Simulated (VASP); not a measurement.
# YSi2 in VASP: a series of runs

Runs on YSi2. Level: PBEsol. Tasks: single point, relaxation of cell and atoms, relaxation of shape and atoms at fixed volume.

Everything below comes from runs of VASP 6.6.1. Logs are shortened: lines on timing, memory, paths and dates and some standing lists are left out, and cuts for length are marked.

## Step 1: The cell of the first run

The structure is monoclinic, space group Pm (No. 6). Conventional cell: a = 4.075 Å, b = 3.883 Å, c = 4.075 Å, α = 90.00°, β = 120.00°, γ = 90.00°. Within 3.9 Å of Y (site symmetry m) lie 12 Si at 3.00 to 3.10 Å and 2 Y at 3.88 Å. Si (site symmetry m) has 3 Si at 2.28 to 2.42 Å and 6 Y at 3.05 Å within 3.1 Å. Si (site symmetry m) has 3 Si at 2.28 to 2.42 Å and 6 Y at 3.00 to 3.10 Å within 3.2 Å.

## Step 2: Single point, PBEsol (atom 3 (Si) moved 0.08 Å along x)

File INCAR:

```
SYSTEM = YSi2
PREC     = Accurate       ! precision mode
ENCUT    = 520            ! plane-wave cutoff, eV
EDIFF    = 1E-7           ! SCF threshold, eV
ISMEAR   = 0              ! smearing method
SIGMA    = 0.05           ! smearing width, eV
LREAL    = .False.        ! projectors in reciprocal space
LASPH    = .True.         ! aspherical terms in the spheres
NELM     = 100            ! most SCF steps
ALGO     = Normal         ! electronic algorithm
ISIF     = 2              ! what is computed and relaxed
LWAVE    = .False.        ! write WAVECAR
LCHARG   = .False.        ! write CHGCAR
GGA      = PS             ! functional
NBANDS   = 16             ! bands
```

File KPOINTS:

```
Automatic mesh
0
Gamma
  10 10 8
  0 0 0
```

File POSCAR:

```
YSi2
1.0
    4.0751285066      0.0000000000      0.0000000000
   -2.0375642533      3.5291648104      0.0000000000
    0.0000000000      0.0000000000      3.8832122667
Y Si
1 2
Direct
    0.0000000000      0.0000000000      0.0000000000
    0.3333333333      0.6666666667      0.5000000000
    0.6862979494      0.3333333333      0.5000000000
```

Potentials or basis: VASP PAW PBE potentials, release 64 (Y_sv, Si).

Launch:

```sh
$ cat potpaw_PBE.64/Y_sv/POTCAR potpaw_PBE.64/Si/POTCAR > POTCAR
$ mpirun -np 1 vasp_std > vasp.out
```

OUTCAR:

```text
SYSTEM = YSi2
   PREC = Accurate
   ENCUT = 520
   EDIFF = 1E-7
   ISMEAR = 0
   LREAL = .False.
   LASPH = .True.
   NELM = 100
   ISIF = 2
   GGA = PS

 ion  position               nearest neighbor table
   1  0.000  0.000  0.000-   3 3.00   3 3.00   2 3.05   2 3.05   2 3.05   2 3.05   2 3.05   2 3.05
                             3 3.05   3 3.05   3 3.10   3 3.10
   2  0.333  0.667  0.500-   3 2.28   3 2.35   3 2.42   1 3.05   1 3.05   1 3.05   1 3.05   1 3.05
                             1 3.05
   3  0.686  0.333  0.500-   2 2.28   2 2.35   2 2.42   1 3.00   1 3.00   1 3.05   1 3.05   1 3.10
                             1 3.10

  LATTYP: Found a hexagonal cell.
 ALAT       =     4.0751285066
 C/A-ratio  =     0.9529054754

  Lattice vectors:

 A1 = (   4.0751285066,   0.0000000000,   0.0000000000)
 A2 = (  -2.0375642533,   3.5291648104,   0.0000000000)
 A3 = (   0.0000000000,   0.0000000000,   3.8832122667)

Analysis of symmetry for initial positions (statically):
=====================================================================
 Subroutine PRICEL returns:
 Original cell was already a primitive cell.

 Routine SETGRP: Setting up the symmetry group for a
 hexagonal supercell.

 Subroutine GETGRP returns: Found  2 space group operations
 (whereof  2 operations were pure point group operations)
 out of a pool of 24 trial point group operations.

The static configuration has the point symmetry C_1h.

Analysis of symmetry for dynamics (positions and initial velocities):
=====================================================================
 Subroutine PRICEL returns:
 Original cell was already a primitive cell.

 Routine SETGRP: Setting up the symmetry group for a
 hexagonal supercell.

 Subroutine GETGRP returns: Found  2 space group operations
 (whereof  2 operations were pure point group operations)
 out of a pool of 24 trial point group operations.

The dynamic configuration has the point symmetry C_1h.

 Subroutine INISYM returns: Found  2 space group operations
 (whereof  2 operations are pure point group operations),
 and found     1 'primitive' translations

----------------------------------------------------------------------------------------

                                     Primitive cell

  volume of cell :      55.8476

  direct lattice vectors                    reciprocal lattice vectors
     4.075128507  0.000000000  0.000000000     0.245391035  0.141676580  0.000000000
    -2.037564253  3.529164810  0.000000000     0.000000000  0.283353160  0.000000000
     0.000000000  0.000000000  3.883212267     0.000000000  0.000000000  0.257518758

[... 89 lines left out ...]
   IBRION =     -1    ionic relax: 0-MD 1-quasi-New 2-CG
   NFREE  =      0    steps in history (QN), initial steepest desc. (CG)
   ISIF   =      2    stress and relaxation
   ISYM   =      2    0-nonsym 1-usesym 2-fastsym
   POTIM  = 0.5000    time-step for ionic-motion
   TEBEG  =    0.0;   TEEND  =   0.0 temperature during run
   PSTRESS=    0.0 pullay stress
   NELECT =      19.0000    total number of electrons
   NUPDOWN=      -1.0000    fix difference up-down
   EMIN   =  10.00;   EMAX   =-10.00  energy-range for DOS
   EFERMI =   0.00;   METHOD = LEGACY
   ISMEAR =     0;   SIGMA  =   0.05  broadening in eV -4-tet -1-fermi 0-gaus
   EFERMI_NEDOS =   21; number of points for ismear=-14 and -15
   IALGO  =     38    algorithm
   IMIX   =      4    mixing-type and parameters
     AMIX     =   0.40;   BMIX     =  1.00
     AMIX_MAG =   1.60;   BMIX_MAG =  1.00
  volume/ion in A,a.u.               =      18.62       125.63
  Fermi-wavevector in a.u.,A,eV,Ry     =   1.142855  2.159683 17.770817  1.306118
  Thomas-Fermi vector in A             =   2.279552
   LORBIT       =      0    0 simple, 1 ext, 2 COOP (PROOUT), +10 PAW based schemes
   GGA     = PS    functional components
   LHFCALC =     F    Hartree Fock is set to
   AEXX    =    0.0000 exact exchange contribution
   IVDW    =     0    specifies the selected vdW correction
   LEPSILON=     F    determine dielectric tensor
   LRPA    =     F    only Hartree local field effects (RPA)
 non-spin polarized calculation
 Gauss-broadening in eV      SIGMA  =   0.05
  energy-cutoff  :      520.00
  volume of cell :       55.85
 maximum number of plane-waves:      1527
   NGX = 15   NGY = 15   NGZ = 15

 number of electron      18.9999999 magnetization

 Free energy of the ion-electron system (eV)
  ---------------------------------------------------
  ext. energy  EPLUGINS =         0.00000000
  ---------------------------------------------------
  free energy    TOTEN  =       -20.13567293 eV

  energy without entropy =      -20.13325315  energy(sigma->0) =      -20.13446304

 E-fermi :   7.1750     XC(G=0): -10.7686

 val. band max:        7.1684076355   @ k =   0.0000   0.3000   0.2500
 cond. band min:       7.1870139874   @ k =   0.1000   0.4000  -0.1250
 fundamental gap:      0.0186063519
 Fermi energy:         7.1749519641

 k-point     1 :       0.0000    0.0000    0.0000
  band No.  band energies     occupation
      1     -35.2718      2.00000
      2     -15.3086      2.00000
      3     -15.3005      2.00000
      4     -15.2967      2.00000
      5      -4.9710      2.00000
      6       3.4793      2.00000
[... 433 lines left out ...]
      3     -15.3341      2.00000
      4     -15.2824      2.00000
      5      -4.1083      2.00000
      6       0.7449      2.00000
[... 8 lines left out ...]
     15      11.0236      0.00000
     16      11.8818      0.00000

 [... further k-points ...]

------------------------ aborting loop because EDIFF is reached ----------------------------------------

  FORCE on cell =-STRESS in cart. coord.  units (eV):
  Direction    XX          YY          ZZ          XY          YZ          ZX
  --------------------------------------------------------------------------------------
  -------------------------------------------------------------------------------------
  Total        0.2491372      0.0272473      0.0812859      0.5918682      0.0000000      0.0000000
  in kB        7.1473456      0.7816825      2.3319604     16.9797457      0.0000000      0.0000000
  external PRESSURE =       3.4203295 kB  Pullay stress =       0.0000000 kB

 VOLUME and BASIS-vectors are now :
 -----------------------------------------------------------------------------
  energy-cutoff  :      520.00
  volume of cell :       55.85
      direct lattice vectors                 reciprocal lattice vectors
     4.075128507  0.000000000  0.000000000     0.245391035  0.141676580  0.000000000
    -2.037564253  3.529164810  0.000000000     0.000000000  0.283353160  0.000000000
     0.000000000  0.000000000  3.883212267     0.000000000  0.000000000  0.257518758

 POSITION                                       TOTAL-FORCE (eV/Angst)
 -----------------------------------------------------------------------------------
      0.00000      0.00000      0.00000         0.154311     -0.015357      0.000000
     -0.00000      2.35278      1.94161         0.596411      0.065529      0.000000
      2.11756      1.17639      1.94161        -0.750723     -0.050172      0.000000
 -----------------------------------------------------------------------------------
    total drift:                               -0.000038     -0.000006      0.000000

  FREE ENERGIE OF THE ION-ELECTRON SYSTEM (eV)
  ---------------------------------------------------
  free  energy   TOTEN  =       -20.1356729323 eV

  energy  without entropy=      -20.1332531467  energy(sigma->0) =      -20.13446304
```

OSZICAR:

```text
N       E                     dE             d eps       ncg     rms          rms(c)
DAV:   1     0.457228330351E+02    0.45723E+02   -0.88083E+03  8320   0.107E+03
DAV:   2    -0.186330429472E+02   -0.64356E+02   -0.62684E+02 11168   0.202E+02
DAV:   3    -0.209827206217E+02   -0.23497E+01   -0.23253E+01 12936   0.285E+01
DAV:   4    -0.210309063690E+02   -0.48186E-01   -0.48176E-01 10632   0.404E+00
DAV:   5    -0.210318718991E+02   -0.96553E-03   -0.96551E-03 12832   0.471E-01    0.271E+01
DAV:   6    -0.202344852267E+02    0.79739E+00   -0.16000E+00 10304   0.616E+00    0.190E+01
DAV:   7    -0.201697811150E+02    0.64704E-01   -0.10324E+00 12184   0.502E+00    0.418E+00
DAV:   8    -0.201401196391E+02    0.29661E-01   -0.36803E-01  9640   0.307E+00    0.410E-01
DAV:   9    -0.201362650656E+02    0.38546E-02   -0.41473E-02  9488   0.105E+00    0.291E-01
DAV:  10    -0.201356563384E+02    0.60873E-03   -0.29242E-03  9944   0.325E-01    0.243E-01
DAV:  11    -0.201356766339E+02   -0.20295E-04   -0.23398E-04 11216   0.109E-01    0.884E-02
DAV:  12    -0.201356723546E+02    0.42792E-05   -0.17143E-05  9808   0.357E-02    0.203E-02
DAV:  13    -0.201356728927E+02   -0.53801E-06   -0.10241E-06 11784   0.761E-03    0.670E-03
DAV:  14    -0.201356729323E+02   -0.39688E-07   -0.93544E-07 10760   0.547E-03
   1 F= -.20135673E+02 E0= -.20134463E+02  d E =-.241979E-02
```

Run time: 85 s. Hardware: 1 thread of Intel Xeon 6975P-C (Granite Rapids), shared host; peak memory 0.37 GiB.

What came out:

- Free energy: -20.1357 eV
- Pressure: 0.3 GPa
- Largest force: 0.752 eV/Å
- Band gap on the k mesh: zero (an odd number of electrons rules out a gap without spin polarisation)

Forces in eV/Å, atoms in the order of the input:
```
Y    0.154 -0.015  0.000
Si   0.596  0.066  0.000
Si  -0.751 -0.050  0.000
```

Stress tensor (GPa, compression positive):
```
0.71 1.70 0.00
1.70 0.08 0.00
0.00 0.00 0.23
```

Levels at points of the mesh, in eV from the Fermi level:
| k point | band 7 | band 8 | band 9 | band 10 | band 11 | band 12 |
| --- | --- | --- | --- | --- | --- | --- |
| (0.00, 0.00, 0.00) | -3.29 | -1.96 | -1.42 | -1.28 | 0.80 | 1.30 |
| (0.50, 0.00, 0.00) | -3.81 | -2.62 | -2.14 | 0.91 | 1.62 | 2.77 |
| (0.00, 0.50, 0.00) | -3.90 | -2.71 | -2.26 | 1.11 | 1.69 | 2.76 |
| (0.50, 0.50, 0.00) | -4.02 | -2.81 | -2.37 | 1.36 | 1.69 | 2.82 |
| (0.00, 0.00, 0.50) | -2.74 | -2.24 | -1.43 | -1.06 | -0.09 | 0.47 |
| (0.50, 0.00, 0.50) | -4.49 | -3.58 | -3.17 | -0.14 | 3.57 | 3.64 |
| (0.00, 0.50, 0.50) | -4.53 | -3.43 | -3.27 | -0.28 | 3.51 | 3.64 |
| (0.50, 0.50, 0.50) | -4.61 | -3.36 | -3.29 | -0.39 | 3.47 | 3.62 |

Caveat: the cell differs from its parent crystal (atom 3 (Si) moved 0.08 Å along x); the PAW data sets were made with another functional, which shifts forces and pressure a little; an odd number of electrons without spin polarisation forces a metal; a magnetic or distorted state may lie lower.

## Step 3: Relaxation of cell and atoms, PBEsol

This run uses another cell than the first one, of 17.71 Å³/atom.

File INCAR:

```
SYSTEM = YSi2
PREC = Accurate ; ENCUT = 600
EDIFF = 1E-6 ; ISMEAR = 0
SIGMA = 0.05 ; LREAL = .False.
LASPH = .True. ; NELM = 80
ALGO = Normal ; ISIF = 3
LWAVE = .False. ; LCHARG = .False.
GGA = PS ; IBRION = 2
NSW = 80 ; EDIFFG = -0.01
```

File KPOINTS:

```
regular mesh
0
Gamma
  10 10 8
  0 0 0
```

File POSCAR:

```
YSi2
1.0
    3.8405658733      0.0000000000      0.0000000000
   -1.9202829367      3.3260276112      0.0000000000
    0.0000000000      0.0000000000      4.1584190290
Y Si
1 2
Direct
    0.0000000000      0.0000000000      0.0000000000
    0.3333333333      0.6666666667      0.5000000000
    0.6666666667      0.3333333333      0.5000000000
```

Potentials or basis: VASP PAW PBE potentials, release 64 (Y_sv, Si).

Launch:

```sh
$ cat potpaw_PBE.64/Y_sv/POTCAR potpaw_PBE.64/Si/POTCAR > POTCAR
$ mpirun -np 1 vasp_std > vasp.out
```

OUTCAR:

```text
SYSTEM = YSi2
   PREC = Accurate
   ENCUT = 600
   EDIFF = 1E-6
   ISMEAR = 0
   LREAL = .False.
   LASPH = .True.
   NELM = 80
   ISIF = 3
   GGA = PS
   IBRION = 2
   NSW = 80
   EDIFFG = -0.01

 ion  position               nearest neighbor table
   1  0.000  0.000  0.000-   2 3.04   3 3.04   2 3.04   3 3.04   3 3.04   3 3.04   2 3.04   2 3.04
                             3 3.04   3 3.04   2 3.04   2 3.04
   2  0.333  0.667  0.500-   3 2.22   3 2.22   3 2.22   1 3.04   1 3.04   1 3.04   1 3.04   1 3.04
                             1 3.04
   3  0.667  0.333  0.500-   2 2.22   2 2.22   2 2.22   1 3.04   1 3.04   1 3.04   1 3.04   1 3.04
                             1 3.04

  LATTYP: Found a hexagonal cell.
 ALAT       =     3.8405658733
 C/A-ratio  =     1.0827620632

  Lattice vectors:

 A1 = (   3.8405658733,   0.0000000000,   0.0000000000)
 A2 = (  -1.9202829367,   3.3260276112,   0.0000000000)
 A3 = (   0.0000000000,   0.0000000000,   4.1584190290)

Analysis of symmetry for initial positions (statically):
=====================================================================
 Subroutine PRICEL returns:
 Original cell was already a primitive cell.

 Routine SETGRP: Setting up the symmetry group for a
 hexagonal supercell.

 Subroutine GETGRP returns: Found 24 space group operations
 (whereof 24 operations were pure point group operations)
 out of a pool of 24 trial point group operations.

The static configuration has the point symmetry D_6h.

Analysis of symmetry for dynamics (positions and initial velocities):
=====================================================================
 Subroutine PRICEL returns:
 Original cell was already a primitive cell.

 Routine SETGRP: Setting up the symmetry group for a
 hexagonal supercell.

 Subroutine GETGRP returns: Found 24 space group operations
 (whereof 24 operations were pure point group operations)
 out of a pool of 24 trial point group operations.

The dynamic configuration has the point symmetry D_6h.

 Subroutine INISYM returns: Found 24 space group operations
[... 155 lines left out ...]
  --------------------------------------------------------------------------------------
  -------------------------------------------------------------------------------------
  Total        4.5010167      4.5010167     -1.0772897     -0.0000000     -0.0000000      0.0000000
  in kB      135.7600199    135.7600199    -32.4932953     -0.0000000     -0.0000000      0.0000000
  external PRESSURE =      79.6755815 kB  Pullay stress =       0.0000000 kB
[... 92 lines left out ...]
  FREE ENERGIE OF THE ION-ELECTRON SYSTEM (eV)
  ---------------------------------------------------
  free  energy   TOTEN  =       -20.1005990342 eV

  energy  without entropy=      -20.0965210379  energy(sigma->0) =      -20.09856004

[... ionic steps 4 to 8 ...]

--------------------------------------- Ionic step        9  -------------------------------------------

 number of electron      19.0000000 magnetization

------------------------ aborting loop because EDIFF is reached ----------------------------------------
[... 69 lines left out ...]
--------------------------------------- Ionic step       11  -------------------------------------------

 number of electron      19.0000000 magnetization

 Free energy of the ion-electron system (eV)
  ---------------------------------------------------
  ext. energy  EPLUGINS =         0.00000000
  ---------------------------------------------------
  free energy    TOTEN  =       -20.16545861 eV

  energy without entropy =      -20.16334332  energy(sigma->0) =      -20.16440097

 E-fermi :   7.1817     XC(G=0): -10.7704

 val. band max:        7.1266030646   @ k =   0.2000   0.1000   0.2500
 cond. band min:       7.1832703205   @ k =   0.3000  -0.0000   0.2500
 fundamental gap:      0.0566672559
 Fermi energy:         7.1816986573

 k-point     1 :       0.0000    0.0000    0.0000
  band No.  band energies     occupation
      1     -35.2632      2.00000
      2     -15.2974      2.00000
      3     -15.2974      2.00000
      4     -15.2858      2.00000
      5      -4.9632      2.00000
      6       3.6709      2.00000
      7       3.6709      2.00000
      8       5.2337      2.00000
      9       5.7644      2.00000
     10       5.8817      2.00000
     11       8.2259      0.00000
     12       8.2259      0.00000
     13       9.8109      0.00000
[... 354 lines left out ...]
  band No.  band energies     occupation
      1     -35.2520      2.00000
      2     -15.4645      2.00000
      3     -15.3441      2.00000
      4     -15.2883      2.00000
      5      -2.6454      2.00000
      6      -1.2208      2.00000
      7       2.5457      2.00000
      8       4.7577      2.00000
      9       5.2681      2.00000
     10       7.2008      0.58830
     11       9.1179      0.00000
     12       9.6513      0.00000
     13      10.3960      0.00000

 [... further k-points ...]

------------------------ aborting loop because EDIFF is reached ----------------------------------------

  FORCE on cell =-STRESS in cart. coord.  units (eV):
  Direction    XX          YY          ZZ          XY          YZ          ZX
  --------------------------------------------------------------------------------------
  -------------------------------------------------------------------------------------
  Total        0.0052391      0.0052391      0.0166103     -0.0000000      0.0000000      0.0000000
  in kB        0.1503050      0.1503050      0.4765300     -0.0000000      0.0000000      0.0000000
  external PRESSURE =       0.2590467 kB  Pullay stress =       0.0000000 kB
[... 18 lines left out ...]
  FREE ENERGIE OF THE ION-ELECTRON SYSTEM (eV)
  ---------------------------------------------------
  free  energy   TOTEN  =       -20.1654586123 eV

  energy  without entropy=      -20.1633433216  energy(sigma->0) =      -20.16440097

 reached required accuracy - stopping structural energy minimisation
```

OSZICAR:

```text
N       E                     dE             d eps       ncg     rms          rms(c)
DAV:   1     0.550682438485E+02    0.55068E+02   -0.98152E+03  1820   0.148E+03
DAV:   2    -0.176296225912E+02   -0.72698E+02   -0.71089E+02  2197   0.245E+02
[... 99 lines left out ...]
DAV:   1    -0.201655868694E+02   -0.16434E-03   -0.40469E-03  2260   0.502E-01    0.874E-02
DAV:   2    -0.201654909717E+02    0.95898E-04   -0.35972E-04  2186   0.147E-01    0.450E-02
DAV:   3    -0.201654550170E+02    0.35955E-04   -0.24640E-04  3048   0.101E-01    0.471E-02
DAV:   4    -0.201654550768E+02   -0.59895E-07   -0.11549E-05  2210   0.272E-02    0.345E-02
DAV:   5    -0.201654584270E+02   -0.33502E-05   -0.48245E-06  2533   0.131E-02    0.444E-03
DAV:   6    -0.201654586123E+02   -0.18526E-06   -0.49565E-07  1143   0.536E-03
  11 F= -.20165459E+02 E0= -.20164401E+02  d E =-.104399E-03
```

It took 2.5 min on 1 thread of Intel Xeon 6975P-C (Granite Rapids), shared host; peak memory 0.25 GiB.

What came out:

| Quantity | Value |
| --- | --- |
| Free energy | -20.1655 eV |
| Relaxed volume | 18.62 Å³/atom |
| Relaxed cell | a = 4.077 Å, b = 4.077 Å, c = 3.880 Å, α = 90.00°, β = 90.00°, γ = 120.00° |
| Space group after relaxing (to 0.1 Å) | P6/mmm (No. 191) |
| Energy gained by relaxing | 91.3 meV/atom |
| Ionic steps | 11 |
| Pressure after relaxing | 0.0 GPa |
| Band gap on the k mesh | zero (an odd number of electrons rules out a gap without spin polarisation) |

Step by step:
```csv
step,energy change (eV),largest force (eV/Å),pressure (GPa),volume (Å³)
1,0.0000,0.0000,7.97,53.12
2,-0.1877,0.0000,-5.31,60.03
3,-0.2091,0.0000,-2.36,57.95
4,-0.2094,0.0000,-2.61,58.13
5,-0.2682,0.0000,-0.74,56.49
6,-0.2729,0.0000,-0.18,56.05
7,-0.2693,0.0000,1.05,55.15
8,-0.2738,0.0000,0.17,55.79
9,-0.2738,0.0000,0.23,55.74
10,-0.2739,0.0000,-0.11,55.91
11,-0.2739,0.0000,0.03,55.85
```

Final structure:
```
CELL_PARAMETERS angstrom
4.07670 0.00000 0.00000
-2.03835 3.53053 0.00000
0.00000 0.00000 3.88016
ATOMIC_POSITIONS crystal
Y 0.00000 0.00000 0.00000
Si 0.33333 0.66667 0.50000
Si 0.66667 0.33333 0.50000
```

Caveat: the PAW data sets were made with another functional, which shifts forces and pressure a little; an odd number of electrons without spin polarisation forces a metal; a magnetic or distorted state may lie lower.

(Continued in part 2 of 2.)

The gap in the log of VASP goes by the Fermi energy; the results here count the filled bands.